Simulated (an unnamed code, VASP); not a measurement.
# Cross-check of Te2W between VASP and the unnamed code, part 2 of 3

One calculation is typed for both programs; each brings its own data sets. How far apart do they land? The cell is taken from a series of runs on this material, whose earlier steps may have relaxed, scaled, displaced or heated it; both programs get it as it stands.

VASP 6.6.1 and the unnamed code.

So far: The structure; VASP: zone-centre phonons, PBEsol, pair 1.

### 3. The unnamed code: zone-centre phonons, PBEsol, pair 1

Level of this step: the unnamed code beside VASP: Kohn-Sham DFT, plane waves, PBEsol (unnamed code).

The unnamed code runs on its PAW soft_1 files.

The same cell, functional and mesh now go to the unnamed code, which takes its cutoff from its data sets.

input.yaml

```yaml
crystal:
  lattice:
    - [3.565166825, 0.0, 0.0]
    - [-1.7825834125, 3.0875250392, 0.0]
    - [0.0, 0.0, 31.0]
  atoms:
    - { symbol: W, position: [0.3333333333, 0.6666666667, 0.3225806452] }
    - { symbol: Te, position: [0.6666666667, 0.3333333333, 0.3800930912] }
    - { symbol: Te, position: [0.6666666667, 0.3333333333, 0.2650681992] }
  periodic: [true, true, false]
kpoints:
  mp_grid: { grid: [9, 9, 1] }
hamiltonian:
  xc: pbesol
  pseudopotentials: { kind: paw, paw: { folder: soft_1 }, xc_functional: pbe }
scf:
  occupations: { method: fixed }
output:
  eigenvalues: true
phonons:
  method: dfpt
```

On the command line:

```
$ dft run input.yaml --threads 4 --pin off --max-ram 16384MiB --backend cpu --events-out ev --progress --plain --runs-dir out
```

Numbers of over 12 decimals in the logs are rounded to 6 here.

What it wrote:

```text
Warning: crystal.symmetry: narrowed to the stabiliser of the run's FFT grids — unitary ops 12 → 6. A phonons.method: dfpt run fills in the rows of the dynamical matrix that it does not solve by its symmetry operations, which is exact only for operations that map its FFT grids onto themselves: filled in by any other, the frequencies could depend on the order in which like atoms are typed, or, by more than the grids' own error, on where the crystal sits among the grids' points. Excluded: 6 operations. The run can therefore solve more perturbations, solve them on more k-points, or both, and cost more. [rest of the remark cut]
Engine: dft, aarch64-unknown-linux-gnu
Pseudopotentials: kind: paw
Pseudopotential: W, paw, valence charge 14, recommended cutoff 420 eV (normal), soft_1/W.paw
Pseudopotential: Te, paw, valence charge 16, recommended cutoff 420 eV (normal), soft_1/Te.paw
Functional definition: PBEsol
  exchange = pbesol_x
  correlation = pbesol_c
Crystal: 3 atoms, lattice volume = 341.234 Å³
Basis set: ecut = 420 eV, 6565 PW (Γ), exchange–correlation on 48×48×432 points (8 copies of the dense FFT grid, shifted against one another)
Bands: 28, of which v1, the nominal top of the filled ones, is band 23 counted from 1 (22 counted from 0)
Symmetry: 12 space group operations
k-points: 25 of 81 (irreducible under 2 space group operations, time reversal used)
Non-local potential: W, projectors of the file, l = 0: 3, l = 1: 2, l = 2: 2, l = 3: 1
Non-local potential: Te, projectors of the file, l = 0: 2, l = 1: 2, l = 2: 2, l = 3: 1
PAW form: soft (Blöchl's): semilocal exchange-correlation on the pseudo side does not see the compensation charge
PAW frozen core: W, regenerated for the run's functional, and the local potential with it (the file was generated under x = pbe(κ = 0.804, μ = 0.219515), c = pbe(β = 0.066725))
PAW frozen core: Te, regenerated for the run's functional, and the local potential with it (the file was generated under x = pbe(κ = 0.804, μ = 0.219515), c = pbe(β = 0.066725))
PAW one-centre angular grid: W, 590 points (default); XC on 64 Gauss nodes
PAW one-centre angular grid: Te, 590 points (default); XC on 64 Gauss nodes
Initial density: superposition of atomic densities (neutral atoms: chi_scale 0, normalization atom)
Initial wavefunctions: pseudopotential atomic-orbital guess
Functional: x = pbesol(κ = 0.804, μ = 0.123457), c = pbesol(β = 0.046)
SCF iter   1: F=—  HF=-24061.372021 eV  |F-HF|=—  |Δ(HF+E_count)|=         —  Δρ=1.40e-2  dr2=2.24e0  ethr=3.10e-3  ⟨swp⟩=7.3  Hψ=3660  notcnv=0  defer=72
preconditioner: auto → Resta (q_TF=auto, 1.954 Å⁻¹)  ε∞=2.2  [insulator: Δε(μ)=0.767 eV  Ē_g=7.675 eV  n_scr=18 (ndim 8)  ℏωp=8.5 eV  f_vac=0.746  ε∞_Penn≈2.2  vacuum switching on, ρ_ref=4.3e-3 e/Å³]
SCF iter   2: F=—  HF=-24061.161320 eV  |F-HF|=—  |Δ(HF+E_count)|=   2.11e-1  Δρ=1.29e-2  dr2=1.48e0  ethr=3.10e-3  ⟨swp⟩=4.3  Hψ=1525  notcnv=0  defer=65
SCF iter   3: F=—  HF=-24060.972709 eV  |F-HF|=—  |Δ(HF+E_count)|=   1.89e-1  Δρ=5.15e-3  dr2=1.84e-1  ethr=3.10e-3  ⟨swp⟩=3.6  Hψ=1080  notcnv=0  defer=75
SCF iter   4: F=—  HF=-24060.942365 eV  |F-HF|=—  |Δ(HF+E_count)|=   3.03e-2  Δρ=1.71e-3  dr2=9.69e-3  ethr=4.01e-4  ⟨swp⟩=2.8  Hψ=1296  notcnv=0  defer=75
SCF iter   5: F=—  HF=-24060.941821 eV  |F-HF|=—  |Δ(HF+E_count)|=   5.45e-4  Δρ=4.70e-4  dr2=4.22e-4  ethr=2.11e-5  ⟨swp⟩=3.2  Hψ=1452  notcnv=0  defer=75
SCF iter   6: F=—  HF=-24060.941934 eV  |F-HF|=—  |Δ(HF+E_count)|=   1.14e-4  Δρ=9.51e-5  dr2=4.80e-5  ethr=9.17e-7  ⟨swp⟩=4.2  Hψ=1728  notcnv=0  defer=75
SCF iter   7: F=—  HF=-24060.941925 eV  |F-HF|=—  |Δ(HF+E_count)|=   9.09e-6  Δρ=2.43e-5  dr2=3.66e-6  ethr=1.04e-7  ⟨swp⟩=3.5  Hψ=1549  notcnv=0  defer=74
SCF iter   8: F=—  HF=-24060.942014 eV  |F-HF|=—  |Δ(HF+E_count)|=   8.84e-5  Δρ=1.10e-5  dr2=4.13e-7  ethr=7.96e-9  ⟨swp⟩=3.2  Hψ=1482  notcnv=0  defer=73
SCF iter   9: F=—  HF=-24060.942014 eV  |F-HF|=—  |Δ(HF+E_count)|=   3.05e-8  Δρ=1.35e-6  dr2=1.18e-8  ethr=8.98e-10  ⟨swp⟩=3.3  Hψ=1440  notcnv=0  defer=73
SCF iter  10: F=—  HF=-24060.942014 eV  |F-HF|=—  |Δ(HF+E_count)|=  3.89e-10  Δρ=5.17e-7  dr2=1.11e-9  ethr=2.56e-11  ⟨swp⟩=4.1  Hψ=1554  notcnv=0  defer=73
SCF iter  11: F=-24060.942014 eV  HF=-24060.942014 eV  |F-HF|=4.00e-11  |Δ(HF+E_count)|=  3.93e-10  Δρ=8.97e-8  dr2=5.69e-11  ethr=1.00e-12  ⟨swp⟩=25.8  Hψ=8484  notcnv=0
SCF 1 converged in 11 iterations: F = -24060.942014 eV  dr2 = 5.69e-11
  greatest PAW one-centre occupation: 0.999 electrons in one spin orbital (limit 2), on the W atom at site 0 (counted from 0), in its partial waves of l = 0
DFPT response loops at Γ: preconditioner auto → none (the input reference at scf.mixing.eps_inf says where Resta's filter doesn't serve); β = 0.50; Broyden in place of MSR1
SCF converged after 11 iterations
Free energy (F): -24060.942014 eV
Harris-Foulkes:  -24060.942014 eV  (|F-HF|=4.00e-11)
Internal energy: -24060.942014 eV  (E = F + TS)
E sigma→0 (E₀):  -24060.942014 eV
Fermi energy:    -4.824851 eV
--- Per-component energies (eV) ---
  E_band       = -1409.252195
  E_kinetic    = 768.168748
  E_local      = -107040.162508  (includes V_loc(G=0)·N_el)
  E_nonlocal   = 115.672495
  E_hartree    = 53070.772342
  E_xc         = -508.488628
  E_vxc        = -434.440256  (∫ρ·V_xc dr)
  E_paw        = -17640.328119  (= ΣΔE_a)
  E_vpaw       = -960.034494  (= ΣTr[D̂ρ^β])
  E_aug_tail   = 0.000310  (compensation charges beyond the density's cutoff)
  E_ewald      = 47172.451867
  E_core_change = 0.971480  (= ΣΔE_core)
  E_smearing   = -0.000000  (= −TS)
  E_closure    = -0.000000  (closes the sum)
  Σ components = -24060.942014   (vs F -24060.942014, Δ=0.00e0)
--- Band table (eV; the first three rows and the last of 25) ---
  k-point 0: bands = [... 19 lower, -6.6513, -5.7932, -5.7932, -5.2313, -1.7569 (-1.7569°), -1.7569 (-1.7569°), -1.4485, -1.4485, ... 1 higher]
  k-point 1: bands = [... 19 lower, -6.5965, -6.0388, -5.7277, -5.2739, -2.2848, -2.2703, -1.7858 (-1.7858°), -1.5469, ... 1 higher]
  k-point 2: bands = [... 19 lower, -6.5537, -6.2142, -6.0098, -5.5623, -3.0734, -2.4630, -2.4296, -1.1627, ... 1 higher]
  k-point 24: bands = [... 19 lower, -7.7965, -7.3417, -6.1396, -5.3206, -3.3171, -2.9529, -2.4631, -0.8833, ... 1 higher]
  ° read free of the cell's end (the report's vacuum.weakly_bound_levels)
--- Phonons (Γ-DFPT): 6 representative perturbations + reference, on 25 of 81 k-points (Σ response iterations 24) ---
  ASR residual: 1.243e-4 → 0.000e0 eV/Å²; symmetrization residual: 1.585e-5 eV/Å²
  The last average, over the group as it would stand without the narrowing to the FFT grids, took up to 1.113e-6 eV/Å² of the zone centre's force constants
  ASR residual per site (eV/Å²): 1.24e-4 1.97e-5 2.10e-5
  Γ frequencies (cm⁻¹): 0.00 0.00 0.00 121.13 121.13 178.47 196.06 196.06 243.77
  non-analytic LO–TO correction: not included (Born effective charges unavailable; polar crystals: no LO–TO splitting at Γ)
```

The job ended after 44 s (4 threads of Arm Neoverse V2, shared host; peak memory 1.2 GiB).

### 4. Differences

Known differences besides the potentials themselves: fixed occupations in the unnamed code, narrow Gaussian smearing in VASP; the unnamed code cuts the interaction across the vacuum, VASP repeats the sheet without a dipole correction; the data sets hold 46 valence electrons in the unnamed code (on its PAW soft_1 files) and 18 in VASP; the cutoff is 420 eV in the unnamed code and 600 eV in VASP; the unnamed code makes its cores anew for this functional, VASP keeps those of its PBE data sets. Total energies have different zeros and are not compared.

Compared:

```tsv
quantity	unnamed code	VASP	difference
optical mode 1 to 2 (cm⁻¹)	121.1	120.8	+0.23 %
optical mode 3 (cm⁻¹)	178.5	179.6	-0.64 %
optical mode 4 to 5 (cm⁻¹)	196.1	195.5	+0.29 %
optical mode 6 (cm⁻¹)	243.8	243.4	+0.16 %
```

Modes are paired by rising frequency, not by their patterns, so a pair may set unlike modes beside each other; they are those without the splitting of longitudinal modes. Where the cell holds vacuum, a pressure given here is an average over it and none of the material.

### 5. VASP: zone-centre phonons, PBEsol, pair 2

Second derivatives magnify differences that forces hide, and they need a tight electronic threshold.

INCAR

```
SYSTEM = Te2W
PREC = Accurate
ENCUT = 600
EDIFF = 1E-08
NELM = 120
ISMEAR = 0
SIGMA = 0.01
LREAL = .FALSE.
ALGO = Normal
GGA = PS
NBANDS = 15
LASPH = .TRUE.
LORBIT = 11
LWAVE = .FALSE.
LCHARG = .FALSE.
ISIF = 2
IBRION = 8
GGA_COMPAT = .FALSE.
EFERMI = MIDGAP
NELMDL = -8
KPAR = 2
```

POSCAR

```
Te2W
1.0
    3.6350720568      0.0000000000      0.0000000000
   -1.8175360284      3.0269853326      0.0000000000
    0.0000000000      0.0000000000     31.0000000000
W Te
1 2
Direct
    0.3311039701      0.6622079403      0.3225806452
    0.6677813482      0.3355626966      0.3800779223
    0.6677813482      0.3355626966      0.2650833681
```

KPOINTS

```
Automatic mesh
0
Gamma
9 9 1
0 0 0
```

The projector-augmented-wave data sets are W and Te (PBE family, release 64).

On the command line:

```
$ mpirun -np 2 vasp_std
```

What it wrote:

```text
[banner, memory and clock lines left out]
running    2 mpi-ranks, on    1 nodes
[...]
[... a notice as in an earlier step ...]

 LDA part: xc-table for (Slater+PW92), standard interpolation
 POSCAR, INCAR and KPOINTS ok, starting setup
[...]
entering main loop
       N       E                     dE             d eps       ncg     rms          rms(c)
DAV:   1     0.123579712664E+03    0.12358E+03   -0.55368E+03   750   0.909E+02
DAV:   2    -0.677772015484E+01   -0.13036E+03   -0.12211E+03  1286   0.143E+02
DAV:   3    -0.213713869156E+02   -0.14594E+02   -0.14313E+02  1037   0.584E+01
DAV:   4    -0.218252817989E+02   -0.45389E+00   -0.45063E+00  1023   0.132E+01
[...]
DAV:  28    -0.210455805567E+02   -0.25963E-06   -0.38650E-09   656   0.370E-04    0.274E-04
DAV:  29    -0.210455806108E+02   -0.54140E-07    0.36101E-10   704   0.224E-04    0.258E-04
DAV:  30    -0.210455806156E+02   -0.48105E-08    0.97587E-10   732   0.506E-05
   1 F= -.21045581E+02 E0= -.21045581E+02  d E =0.000000E+00
[...]
RMM:  11    -0.375953297405E-01    0.63607E-07   -0.15862E-10  1283   0.199E-05    0.365E-06
RMM:  12    -0.375953194474E-01    0.10293E-07    0.67411E-09  1360   0.105E-05    0.226E-06
RMM:  13    -0.375953237824E-01   -0.43350E-08   -0.67689E-09  1220   0.884E-06    0.930E-07
 first order change of Fermi-energy   0.12791E-01
 force on displaced ion       2 direction 2 :   0.000  -7.292  -0.424
 Linear response progress:
  Degree of freedom:   6/  6
       N       E                     dE             d eps       ncg     rms          rms(c)
RMM:   1    -0.859861323988E-01   -0.85986E-01    0.54463E-02  1738   0.115E+00
RMM:   2    -0.849033945059E-01    0.10827E-02   -0.27006E-03  1213   0.326E-01    0.200E-01
RMM:   3    -0.847141716810E-01    0.18922E-03   -0.59752E-04  1251   0.138E-01    0.177E-01
RMM:   4    -0.846725520802E-01    0.41620E-04   -0.16501E-04  1243   0.578E-02    0.932E-02
[...]
RMM:  17    -0.846906071119E-01   -0.40030E-07   -0.73663E-08  1448   0.456E-05    0.562E-06
RMM:  18    -0.846906256578E-01   -0.18546E-07   -0.71269E-08  1420   0.265E-05    0.744E-06
RMM:  19    -0.846906268891E-01   -0.12313E-08   -0.55484E-08  1260   0.122E-05    0.356E-06
 first order change of Fermi-energy   0.14041E+01
 force on displaced ion       2 direction 3 :  -0.000  -0.425 -13.370
 Linear response finished
```

Hardware: 2 MPI ranks of Intel Xeon Platinum 8259CL at 2.50GHz (Skylake/Cascade Lake), shared host.

Parts of OUTCAR (step 5):

```text
  Total       -2.3888625     -0.6314247     -0.1595765      0.0000000      0.0000000      0.0000000
  in kB      -11.2206158     -2.9658357     -0.7495392      0.0000000      0.0000000      0.0000000
  external PRESSURE =      -4.9786636 kB  Pullay stress =       0.0000000 kB

 POSITION                                       TOTAL-FORCE (eV/Angst)
 -----------------------------------------------------------------------------------
     -0.00000      2.00449     10.00000         0.000000      0.003329      0.000000
      1.81754      1.01574     11.78242         0.000000     -0.001665     -0.043048
      1.81754      1.01574      8.21758         0.000000     -0.001665      0.043048
 -----------------------------------------------------------------------------------
    total drift:                               -0.000000     -0.000005     -0.000003

[... 2 further parts left out ...]
```

### 6. The unnamed code: zone-centre phonons, PBEsol, pair 2

The same cell, functional and mesh now go to the unnamed code, which takes its cutoff from its data sets.

The cell is taken from a series of runs on this material, whose earlier steps may have relaxed, scaled, displaced or heated it; both programs get it as it stands.

input.yaml, the sections that differ from step 3:

```yaml
crystal:
  lattice:
    - [3.6350720568, 0.0, 0.0]
    - [-1.8175360284, 3.0269853326, 0.0]
    - [0.0, 0.0, 31.0]
  atoms:
    - { symbol: W, position: [0.3311039701, 0.6622079403, 0.3225806452] }
    - { symbol: Te, position: [0.6677813482, 0.3355626966, 0.3800779223] }
    - { symbol: Te, position: [0.6677813482, 0.3355626966, 0.2650833681] }
  periodic: [true, true, false]
# kpoints, hamiltonian, scf, output, phonons: as in step 3
```

On the command line:

```
$ dft run input.yaml --threads 4 --pin off --max-ram 16384MiB --backend cpu --events-out ev --progress --plain --runs-dir out
```

What it wrote:

```text
[...]
Crystal: 3 atoms, lattice volume = 341.103 Å³
Basis set: ecut = 420 eV, 6595 PW (Γ), exchange–correlation on 60×60×432 points (8 copies of the dense FFT grid, shifted against one another)
Bands: 28, of which v1, the nominal top of the filled ones, is band 23 counted from 1 (22 counted from 0)
Symmetry: 4 space group operations
[...]
k-point 24: bands = [... 19 lower, -7.7701, -7.4320, -6.1936, -5.2053, -3.2895, -3.1631, -2.3863, -0.9423, ... 1 higher]
  ° read free of the cell's end (the report's vacuum.weakly_bound_levels)
[...]
ASR residual: 1.241e-4 → 0.000e0 eV/Å²; symmetrization residual: 3.238e-5 eV/Å²
[...]
ASR residual per site (eV/Å²): 1.24e-4 3.79e-5 3.96e-5
  Γ frequencies (cm⁻¹): 0.00 0.00 0.00 120.51 121.52 177.79 193.84 198.52 243.67
[...]
[key lines of the parts left out:]
SCF converged after 11 iterations
Free energy (F): -24060.924826 eV
Fermi energy:    -4.819611 eV
```

It took 66 s on 4 threads of Arm Neoverse V2, shared host; peak memory 1.3 GiB.

### 7. Comparison

What differs besides the data sets and the points named for the pairs above, as far as they apply: the data sets hold 46 valence electrons in the unnamed code (on its PAW soft_1 files) and 18 in VASP. Total energies have different zeros and are not compared.

Compared:

```tsv
quantity	unnamed code	VASP	difference
optical mode 1 (cm⁻¹)	120.5	120.3	+0.15 %
optical mode 2 (cm⁻¹)	121.5	121.3	+0.22 %
optical mode 3 (cm⁻¹)	177.8	178.9	-0.62 %
optical mode 4 (cm⁻¹)	193.8	193.3	+0.30 %
optical mode 5 (cm⁻¹)	198.5	198.0	+0.27 %
optical mode 6 (cm⁻¹)	243.7	243.3	+0.17 %
```

Modes are paired by rising frequency, not by their patterns, so a pair may set unlike modes beside each other; they are those without the splitting of longitudinal modes. Where the cell holds vacuum, a pressure given here is an average over it and none of the material.

(Part 2 of 3 ends here.)

[Lines on the potential files, build, host, timing and source positions are cut from VASP's logs without a mark.]

[Logs are printed without paths, hosts, clocks, repeated set-up lines and the standing remarks that a program may print on its own settings, such as how far it seeks lower states.]

[Hosts, paths, dates, database ids (printed as entryN), source tags and the programs' standing remarks are cut or masked in the printed files.]

[VASP runs that did not converge can be left out without a line of their own.]
